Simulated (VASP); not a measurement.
# SrCd (Pm-3m) in VASP: notebook, part 2 of 2

VASP 6.6.1. The steps go on from the part before.

## (3) Single point, PBEsol

INCAR reads:

```
SYSTEM = SrCd
  ALGO = Normal
  EDIFF = 1E-6
  ENCUT = 520
  GGA = PS
  ISIF = 2
  ISMEAR = -1
  LASPH = .TRUE.
  LCHARG = .TRUE.
  LELF = .TRUE.
  LREAL = .FALSE.
  LVHAR = .TRUE.
  LWAVE = .FALSE.
  NBANDS = 18
  NELM = 80
  PREC = Accurate
  SIGMA = 0.05
```

KPOINTS reads:

```
k-points
0
G
  10 10 10
  0 0 0
```

POSCAR reads:

```
SrCd
1.0
    3.9799356449      0.0000000000      0.0000000000
    0.0000000000      3.9799356449      0.0000000000
    0.0000000000      0.0000000000      3.9799356449
Sr Cd
1 1
Direct
    0.5000000000      0.5000000000      0.5000000000
    0.0000000000      0.0000000000      0.0000000000
```

Potentials or basis: VASP PAW PBE potentials, release 64 (Sr_sv, Cd).

Command:

```
$ cat potpaw_PBE.64/Sr_sv/POTCAR potpaw_PBE.64/Cd/POTCAR > POTCAR
$ mpirun -np 1 vasp_std > vasp.out
```

OUTCAR:

```text
SYSTEM = SrCd
   EDIFF = 1E-6
   ENCUT = 520
   GGA = PS
   ISIF = 2
   ISMEAR = -1
   LASPH = .TRUE.
   LREAL = .FALSE.
   NELM = 80
   PREC = Accurate

 ion  position               nearest neighbor table
   1  0.500  0.500  0.500-   2 3.45   2 3.45   2 3.45   2 3.45   2 3.45   2 3.45   2 3.45   2 3.45

   2  0.000  0.000  0.000-   1 3.45   1 3.45   1 3.45   1 3.45   1 3.45   1 3.45   1 3.45   1 3.45

  LATTYP: Found a simple cubic cell.
 ALAT       =     3.9799356449

  Lattice vectors:

[... 691 lines left out ...]
------------------------ aborting loop because EDIFF is reached ----------------------------------------

  FORCE on cell =-STRESS in cart. coord.  units (eV):
  Direction    XX          YY          ZZ          XY          YZ          ZX
  --------------------------------------------------------------------------------------
  -------------------------------------------------------------------------------------
  Total        0.0307232      0.0307232      0.0307232     -0.0000000      0.0000000      0.0000000
  in kB        0.7808158      0.7808158      0.7808158     -0.0000000      0.0000000      0.0000000
  external PRESSURE =       0.7808158 kB  Pullay stress =       0.0000000 kB

 VOLUME and BASIS-vectors are now :
 -----------------------------------------------------------------------------
  energy-cutoff  :      520.00
  volume of cell :       63.04
      direct lattice vectors                 reciprocal lattice vectors
     3.979935645  0.000000000  0.000000000     0.251260344  0.000000000  0.000000000
     0.000000000  3.979935645  0.000000000     0.000000000  0.251260344  0.000000000
     0.000000000  0.000000000  3.979935645     0.000000000  0.000000000  0.251260344

 POSITION                                       TOTAL-FORCE (eV/Angst)
 -----------------------------------------------------------------------------------
      1.98997      1.98997      1.98997         0.000000      0.000000      0.000000
      0.00000      0.00000      0.00000         0.000000      0.000000      0.000000
 -----------------------------------------------------------------------------------
    total drift:                                0.000000      0.000000     -0.000000

  FREE ENERGIE OF THE ION-ELECTRON SYSTEM (eV)
  ---------------------------------------------------
  free  energy   TOTEN  =        -3.6901725641 eV

  energy  without entropy=       -3.6799043383  energy(sigma->0) =       -3.68503845
```

stdout:

```text
POSCAR found type information on POSCAR SrCd
 POSCAR found :  2 types and       2 ions
 scaLAPACK will be used
 -----------------------------------------------------------------------------
|                                                                             |
|                                                                             |
|     You enforced a specific xc type in the INCAR file but a different       |
|     I HOPE YOU KNOW WHAT YOU ARE DOING!                                     |
|                                                                             |
 -----------------------------------------------------------------------------

 LDA part: xc-table for (Slater+PW92), standard interpolation
 POSCAR, INCAR and KPOINTS ok, starting setup
 FFT: planning ... GRIDC
 FFT: planning ... GRID_SOFT
 FFT: planning ... GRID
 WAVECAR not read
 entering main loop
```

Run time: 43 s. Hardware: 1 thread of Intel Xeon Platinum 8488C (Sapphire Rapids), shared host; peak memory 0.21 GiB.

Results:

```yaml
Free_energy: -3.6902 eV
Pressure: 0.1 GPa
Band_gap_on_the_k_mesh: zero (bands 11 and 12 overlap by 2.16 eV)
```

Caveat: the PAW data sets were made with another functional, which shifts forces and pressure a little.

## (4) Relaxation of cell and atoms, PBEsol

INCAR reads:

```
SYSTEM = SrCd
PREC = Accurate
ENCUT = 600
EDIFF = 1E-6
ISMEAR = -1
SIGMA = 0.05
LREAL = .FALSE.
LASPH = .TRUE.
NELM = 60
ALGO = Normal
ISIF = 3
LWAVE = .FALSE.
LCHARG = .FALSE.
GGA = PS
IBRION = 2
NSW = 32
EDIFFG = -0.005
```

KPOINTS reads:

```
regular mesh
0
G
  10 10 10
  0 0 0
```

POSCAR is that of step 3.

Potentials or basis: VASP PAW PBE potentials, release 64 (Sr_sv, Cd).

Command:

```
$ cat potpaw_PBE.64/Sr_sv/POTCAR potpaw_PBE.64/Cd/POTCAR > POTCAR
$ mpirun -np 1 vasp_std > vasp.out
```

OUTCAR:

```text
SYSTEM = SrCd
   PREC = Accurate
   ENCUT = 600
   EDIFF = 1E-6
   ISMEAR = -1
   LREAL = .FALSE.
   LASPH = .TRUE.
   NELM = 60
   ISIF = 3
   GGA = PS
   IBRION = 2
   NSW = 32
   EDIFFG = -0.005

 ion  position               nearest neighbor table
   1  0.500  0.500  0.500-   2 3.45   2 3.45   2 3.45   2 3.45   2 3.45   2 3.45   2 3.45   2 3.45

   2  0.000  0.000  0.000-   1 3.45   1 3.45   1 3.45   1 3.45   1 3.45   1 3.45   1 3.45   1 3.45

  LATTYP: Found a simple cubic cell.
 ALAT       =     3.9799356449

  Lattice vectors:

 A1 = (   3.9799356449,   0.0000000000,   0.0000000000)
 A2 = (   0.0000000000,   3.9799356449,   0.0000000000)
 A3 = (   0.0000000000,   0.0000000000,   3.9799356449)

Analysis of symmetry for initial positions (statically):
=====================================================================
 Subroutine PRICEL returns:
 Original cell was already a primitive cell.

 Routine SETGRP: Setting up the symmetry group for a
 simple cubic supercell.

 Subroutine GETGRP returns: Found 48 space group operations
[... 226 lines left out ...]
      6      -6.4059      2.00000
      7      -6.2468      2.00000
      8      -6.2468      2.00000
      9      -6.2468      2.00000
     10      -3.6534      2.00000
     11       3.5593      0.00000
     12       3.5593      0.00000
     13       6.3006      0.00000
     14       6.3006      0.00000
[... 401 lines left out ...]
      2     -15.5324      2.00000
      3     -15.3836      2.00000
      4     -15.3818      2.00000
      5      -6.3625      2.00000
      6      -6.2855      2.00000
      7      -6.2753      2.00000
      8      -6.2739      2.00000
      9      -6.2494      2.00000
     10      -2.4343      2.00000
     11       1.7134      1.99991
     12       3.6623      0.00000
     13       4.5988      0.00000
     14       4.7946      0.00000
     15       6.8088      0.00000

 [... further k-points ...]

------------------------ aborting loop because EDIFF is reached ----------------------------------------

  FORCE on cell =-STRESS in cart. coord.  units (eV):
  Direction    XX          YY          ZZ          XY          YZ          ZX
  --------------------------------------------------------------------------------------
  -------------------------------------------------------------------------------------
  Total        0.0033686      0.0033686      0.0033686     -0.0000000      0.0000000      0.0000000
  in kB        0.0855044      0.0855044      0.0855044     -0.0000000      0.0000000      0.0000000
  external PRESSURE =       0.0855044 kB  Pullay stress =       0.0000000 kB

 VOLUME and BASIS-vectors are now :
 -----------------------------------------------------------------------------
  energy-cutoff  :      600.00
  volume of cell :       63.12
      direct lattice vectors                 reciprocal lattice vectors
     3.981584685  0.000000000  0.000000000     0.251156281  0.000000000  0.000000000
    -0.000000000  3.981584685 -0.000000000    -0.000000000  0.251156281  0.000000000
     0.000000000 -0.000000000  3.981584685    -0.000000000  0.000000000  0.251156281

 POSITION                                       TOTAL-FORCE (eV/Angst)
 -----------------------------------------------------------------------------------
      1.99079      1.99079      1.99079        -0.000000     -0.000000      0.000000
      0.00000      0.00000      0.00000         0.000000      0.000000      0.000000
 -----------------------------------------------------------------------------------
    total drift:                                0.000000      0.000000     -0.000000

  FREE ENERGIE OF THE ION-ELECTRON SYSTEM (eV)
  ---------------------------------------------------
  free  energy   TOTEN  =        -3.6899396144 eV

  energy  without entropy=       -3.6796662998  energy(sigma->0) =       -3.68480296

 reached required accuracy - stopping structural energy minimisation
```

Run time: 52 s. Hardware: 1 thread of Intel Xeon Platinum 8488C (Sapphire Rapids), shared host; peak memory 0.23 GiB.

Results:

| Quantity | Value |
| --- | --- |
| Free energy | -3.6899 eV |
| Relaxed volume | 31.56 Å³/atom |
| Relaxed cell | a = 3.982 Å, b = 3.982 Å, c = 3.982 Å, α = 90.00°, β = 90.00°, γ = 90.00° |
| Space group after relaxing (to 0.1 Å) | Pm-3m (No. 221) |
| Energy gained by relaxing | 0.0 meV/atom |
| Ionic steps | 2 |
| Pressure after relaxing | 0.0 GPa |
| Band gap on the k mesh | zero (bands 11 and 12 overlap by 2.15 eV) |

Final structure:
```
Sr Cd
1.0
     3.98158    0.00000    0.00000
     0.00000    3.98158    0.00000
     0.00000    0.00000    3.98158
Sr Cd
1 1
Direct
  0.50000 0.50000 0.50000
  0.00000 0.00000 0.00000
```

Caveat: the PAW data sets were made with another functional, which shifts forces and pressure a little.
